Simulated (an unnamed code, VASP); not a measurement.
# Ca2H3F: VASP beside the unnamed code

Aim: how closely do two programs agree when they are given the same cell, functional and k mesh? The cell is generated by rule, not measured, and may not be a known phase. The cell is taken from a series of runs on this material, whose earlier steps may have relaxed, scaled, displaced or heated it; both programs get it as it stands.

Method: plane waves, with VASP 6.6.1 beside it; RPBE, in the unnamed code.

## (1) The structure

The structure is trigonal, space group P-3m1 (No. 164). The conventional cell has a = 3.796 Å, b = 3.796 Å, c = 5.952 Å, α = 90.00°, β = 90.00°, γ = 120.00°. Nearest to Ca lie 7 H at 2.20 to 2.57 Å and 3 F at 2.74 Å. Nearest to H lie 4 Ca at 2.20 to 2.44 Å and 3 H at 2.45 Å. H has 6 H at 2.45 Å and 6 Ca at 2.57 Å nearest. F has 6 Ca at 2.74 Å nearest. Farther neighbours and most contacts between anions are not listed.

As a file:

```cif
data_structure
_symmetry_space_group_name_H-M 'P 1'
_symmetry_Int_Tables_number 1
_cell_length_a 3.7956
_cell_length_b 3.7956
_cell_length_c 5.9515
_cell_angle_alpha 90.000
_cell_angle_beta 90.000
_cell_angle_gamma 120.000
_cell_volume 74.25
loop_
_atom_site_label
_atom_site_type_symbol
_atom_site_fract_x
_atom_site_fract_y
_atom_site_fract_z
_atom_site_occupancy
Ca1 Ca 0.66667 0.33333 0.22425 1
Ca2 Ca 0.33333 0.66667 0.77575 1
H3 H 0.66667 0.33333 0.81421 1
H4 H 0.33333 0.66667 0.18579 1
H5 H 0.00000 0.00000 0.00000 1
F6 F 0.00000 0.00000 0.50000 1
```

## (2) the unnamed code: relaxation of cell and atoms, RPBE, pair 1

The unnamed code runs on its default PAW (the set named soft_2) files.

The relaxed volume is the usual yardstick between codes: in a stiff, nearly cubic crystal its relative difference is about their pressure difference at one cell divided by the bulk modulus.

Input file input.yaml:

```yaml
crystal:
  lattice:
    - [3.7955882707, 2.9058e-06, 0.0]
    - [-1.8977966519, 3.2870744118, 0.0]
    - [0.0, 0.0, 5.9515071697]
  atoms:
    - { symbol: Ca, position: [0.6666666667, 0.3333333333, 0.2242458125] }
    - { symbol: Ca, position: [0.3333333333, 0.6666666667, 0.7757541875] }
    - { symbol: H, position: [0.6666666667, 0.3333333333, 0.8142090742] }
    - { symbol: H, position: [0.3333333333, 0.6666666667, 0.1857909258] }
    - { symbol: H, position: [0.0, 0.0, 0.0] }
    - { symbol: F, position: [0.0, 0.0, 0.5] }
kpoints:
  mp_grid: { grid: [9, 9, 4] }
hamiltonian:
  xc: rpbe
scf:
  occupations: { method: gaussian, width: 0.02 }
output:
  forces: true
  stress: true
  eigenvalues: true
  write_density: true
  write_potential: true
  elf: true
  volumetric_format: npy
relax:
  adjacent_minimum: "off"
  f_tol: 0.005
  max_steps: 80
  cell: { stress_tol: 0.05 }
```

Started as:

```console
> dft run input.yaml --threads 8 --pin off --max-ram 14336MiB --backend cpu --events-out ev --progress --plain --runs-dir out
```

Numbers of over 12 decimals in the logs are rounded to 6 here.

The program printed:

```text
Engine: dft, aarch64-unknown-linux-gnu
Pseudopotentials: kind: paw
Pseudopotential: Ca, paw, valence charge 10, recommended cutoff 420 eV (normal), Ca.paw
Pseudopotential: H, paw, valence charge 1, recommended cutoff 420 eV (normal), H.paw
Pseudopotential: F, paw, valence charge 7, recommended cutoff 420 eV (normal), F.paw
Functional definition: RPBE
  parameter kappa = 0.804
  parameter beta = 0.066725
  exchange = rpbe_x(kappa = kappa, mu = beta*pi^2/3)
  correlation = pbe_c(beta = beta)
Crystal: 6 atoms, lattice volume = 74.253 Å³
Basis set: ecut = 420 eV, 1459 PW (Γ), exchange–correlation on 54×54×80 points (8 copies of the dense FFT grid, shifted against one another)
Bands: 21, of which v1, the nominal top of the filled ones, is band 15 counted from 1 (14 counted from 0)
Symmetry: 12 space group operations
Space group: P-3m1 (ITA 164), of the structure as read, at distance tolerance 4.2e-5 Å
k-points: 43 of 324
Non-local potential: Ca, projectors of the file, l = 0: 3, l = 1: 2, l = 2: 2
Non-local potential: H, projectors of the file, l = 0: 2, l = 1: 1
Non-local potential: F, projectors of the file, l = 0: 2, l = 1: 2, l = 2: 1
PAW form: soft (Blöchl's): semilocal exchange-correlation on the pseudo side does not see the compensation charge
PAW frozen core: Ca, regenerated for the run's functional, and the local potential with it (the file was generated under x = pbe(κ = 0.804, μ = 0.219515), c = pbe(β = 0.066725))
PAW frozen core: F, regenerated for the run's functional, and the local potential with it (the file was generated under x = pbe(κ = 0.804, μ = 0.219515), c = pbe(β = 0.066725))
PAW one-centre angular grid: Ca, 110 points (default); XC on 64 Gauss nodes
PAW one-centre angular grid: H, 110 points (default); XC on 64 Gauss nodes
PAW one-centre angular grid: F, 110 points (default); XC on 64 Gauss nodes
Initial density: superposition of atomic densities (neutral atoms: chi_scale 0, normalization atom), corrected by the library's trained network
Initial wavefunctions: pseudopotential atomic-orbital guess
Functional: x = rpbe, c = pbe(β = 0.066725)
SCF iter   1: F=—  HF=-4505.510026 eV  |F-HF|=—  |Δ(HF+E_count)|=         —  Δρ=5.57e-3  dr2=2.09e-2  ethr=1.77e-3  ⟨swp⟩=7.8  Hψ=5266  notcnv=0
preconditioner: auto → Resta (q_TF=auto, 2.346 Å⁻¹)  ε∞=4.4  [insulator: Δε(μ)=1.791 eV  Ē_g=8.140 eV  σ=0.020 eV  W_gap=1.00  n_scr=22 (ndim 8)  ℏωp=14.9 eV  f_vac=0.000  D(μ)=0.00/eV (n_scr^D=0)  ε∞_Penn≈4.4]
SCF iter   2: F=—  HF=-4505.508213 eV  |F-HF|=—  |Δ(HF+E_count)|=   1.81e-3  Δρ=2.82e-3  dr2=4.80e-3  ethr=6.96e-5  ⟨swp⟩=2.0  Hψ=1685  notcnv=0  defer=67
SCF iter   3: F=—  HF=-4505.507957 eV  |F-HF|=—  |Δ(HF+E_count)|=   2.56e-4  Δρ=1.21e-3  dr2=1.29e-3  ethr=1.60e-5  ⟨swp⟩=2.0  Hψ=1266  notcnv=0  defer=67
SCF iter   4: F=—  HF=-4505.508062 eV  |F-HF|=—  |Δ(HF+E_count)|=   1.04e-4  Δρ=2.75e-4  dr2=5.27e-5  ethr=4.30e-6  ⟨swp⟩=2.0  Hψ=1255  notcnv=0  defer=67
SCF iter   5: F=—  HF=-4505.508174 eV  |F-HF|=—  |Δ(HF+E_count)|=   1.12e-4  Δρ=6.47e-5  dr2=3.74e-6  ethr=1.76e-7  ⟨swp⟩=2.1  Hψ=1388  notcnv=0  defer=67
SCF iter   6: F=—  HF=-4505.508179 eV  |F-HF|=—  |Δ(HF+E_count)|=   5.76e-6  Δρ=1.61e-5  dr2=3.55e-7  ethr=1.25e-8  ⟨swp⟩=2.0  Hψ=1387  notcnv=0  defer=67
SCF iter   7: F=-4505.508180 eV  HF=-4505.508180 eV  |F-HF|=3.39e-8  |Δ(HF+E_count)|=   4.88e-7  Δρ=7.21e-6  dr2=3.60e-8  ethr=3.33e-10  ⟨swp⟩=12.2  Hψ=6403  notcnv=0
SCF 1 converged in 7 iterations: F = -4505.508180 eV  dr2 = 3.60e-8
  greatest PAW one-centre occupation: 0.995 electrons in one spin orbital (limit 2), on the Ca atom at site 1 (counted from 0), in its partial waves of l = 0
relax step   1: F+E_penalty+E_count = -4505.50817993 eV  Δ(F+E_penalty+E_count) = +0.000e0 eV  max|allowed force component| = 4.727e-2 eV/Å  Δτ_max = 0.0000 Å  P = -0.326 GPa  Ω = 74.253 Å³  (7 SCF iters, dr2 threshold 1.00e-7 eV, accepted)
[...]
relax step   3: F+E_penalty+E_count = -4505.50992407 eV  Δ(F+E_penalty+E_count) = -1.744e-3 eV  max|allowed force component| = 5.566e-3 eV/Å  Δτ_max = 0.0075 Å  P = +0.013 GPa  Ω = 73.684 Å³  energy of the carried Pulay correction = +7.763e-4 eV  (8 SCF iters, accepted)
[...]
relax step   4: F+E_penalty+E_count = -4505.50996228 eV  Δ(F+E_penalty+E_count) = -3.821e-5 eV  max|allowed force component| = 3.344e-3 eV/Å  Δτ_max = 0.0035 Å  P = -0.014 GPa  Ω = 73.688 Å³  energy of the carried Pulay correction = +7.704e-4 eV  (7 SCF iters, dr2 threshold 1.94e-9 eV, accepted)
[...]
relax step   5: F+E_penalty+E_count = -4505.50926830 eV  Δ(F+E_penalty+E_count) = +6.940e-4 eV  max|allowed force component| = 3.375e-3 eV/Å  Δτ_max = 0.0000 Å  P = -0.031 GPa  Ω = 73.688 Å³  stress off target by 3.91e-2 GPa  SCF on the basis re-selected at this cell (its energy is not comparable with the rows above)  (6 SCF iters)
basis re-selected at this cell: Δ(F+E_penalty+E_count) = +6.940e-4 eV, ΔP = -0.017 GPa vs the last step (what re-selecting the basis moved, of the pressure what is left beyond the Pulay correction that the steps carried, after the strain that the cell walked since its last selection, with what the two solves' SCF thresholds leave and, on support functions, any second-order correction that the steps lacked; it is no m [...]
SCF converged after 6 iterations
Free energy (F): -4505.509268 eV
Harris-Foulkes:  -4505.509268 eV  (|F-HF|=7.28e-12)
Internal energy: -4505.509268 eV  (E = F + TS)
E sigma→0 (E₀):  -4505.509268 eV
Fermi energy:    7.971701 eV
--- Per-component energies (eV) ---
  E_band       = -323.128243
  E_kinetic    = 806.106682
  E_local      = -2047.071544  (includes V_loc(G=0)·N_el)
  E_nonlocal   = 201.026023
  E_hartree    = 697.584424
  E_xc         = -385.942424
  E_vxc        = -483.684940  (∫ρ·V_xc dr)
  E_paw        = -1927.164980  (= ΣΔE_a)
  E_vpaw       = -194.671748  (= ΣTr[D̂ρ^β])
  E_aug_tail   = -0.001587  (compensation charges beyond the density's cutoff)
  E_ewald      = -1849.920571
  E_core_change = -0.125292  (= ΣΔE_core)
  E_smearing   = -0.000000  (= −TS)
  E_closure    = -0.000000  (closes the sum)
  Σ components = -4505.509268   (vs F -4505.509268, Δ=0.00e0)
--- Forces (eV/Å), atoms counted from 1 ---
  atom   1  Ca    -0.00000000    -0.00000000    -0.00337459
  atom   2  Ca     0.00000000     0.00000000     0.00337459
  atom   3  H      0.00000000     0.00000000    -0.00325121
  atom   4  H     -0.00000000    -0.00000000     0.00325121
  atom   5  H     -0.00000000    -0.00000000     0.00000000
  atom   6  F      0.00000000    -0.00000000     0.00000000
  max |Σ_I F_I| component: 9.54e-18 eV/Å
--- Stress (GPa, compression-positive) ---
       -0.026515       0.000000      -0.000000
        0.000000      -0.026515      -0.000000
       -0.000000      -0.000000      -0.039080
  P = ⅓ Tr σ = -0.0307 GPa (-0.307 kbar)
--- Band table (eV; the first three rows and the last of 43) ---
  k-point 0: bands = [... 11 lower, 1.4132, 1.4132, 3.7378, 6.7767, 9.9812, 10.0665, 10.0665, 10.1881, ... 2 higher]
  k-point 1: bands = [... 11 lower, 1.4111, 1.5678, 3.4572, 6.9160, 9.5297, 9.8691, 9.8691, 10.3053, ... 2 higher]
  k-point 2: bands = [... 11 lower, 1.4090, 2.2252, 2.9579, 7.1108, 9.0294, 9.7408, 9.7408, 10.4043, ... 2 higher]
  k-point 42: bands = [... 11 lower, 1.2403, 3.5901, 3.5901, 3.8823, 9.2920, 9.2920, 10.5596, 11.3574, ... 2 higher]
--- Relaxed structure (4 steps of the walk, 3 accepted, 1 SCFs on fresh bases) ---
  F+E_penalty+E_count = -4505.50926830 eV   max|allowed force component| = 3.375e-3 eV/Å   (the final SCF, on the basis selected at the relaxed cell)
  cell:  # Å, volume = 73.6884 Å³
    - [3.785751, 2.8982993571565172e-6, -3.5366522195746807e-19]
    - [-1.892878, 3.278555, 7.07329505978015e-19]
    - [-5.54550110579383e-19, 9.605055704505632e-19, 5.936963]
  atoms:
    - { symbol: Ca, position: [0.666667, 0.333333, 0.225819] }
    - { symbol: Ca, position: [0.333333, 0.666667, 0.774181] }
    - { symbol: H, position: [0.666667, 0.333333, 0.813406] }
    - { symbol: H, position: [0.333333, 0.666667, 0.186594] }
    - { symbol: H, position: [0, 0, 0] }
    - { symbol: F, position: [0, 0, 0.5] }
```

Wall time 3.1 s (8 threads of Arm Neoverse V2, shared host); peak memory 0.44 GiB.

[end of part 1 of 2]

[Lines on the potential files, build, host, timing and source positions are cut from VASP's logs without a mark.]

[Logs are printed without paths, hosts, clocks, repeated set-up lines and the standing remarks that a program may print on its own settings, such as how far it seeks lower states.]

[Hosts, paths, dates, database ids (printed as entryN), source tags and the programs' standing remarks are cut or masked in the printed files.]

[VASP runs that did not converge can be left out without a line of their own.]
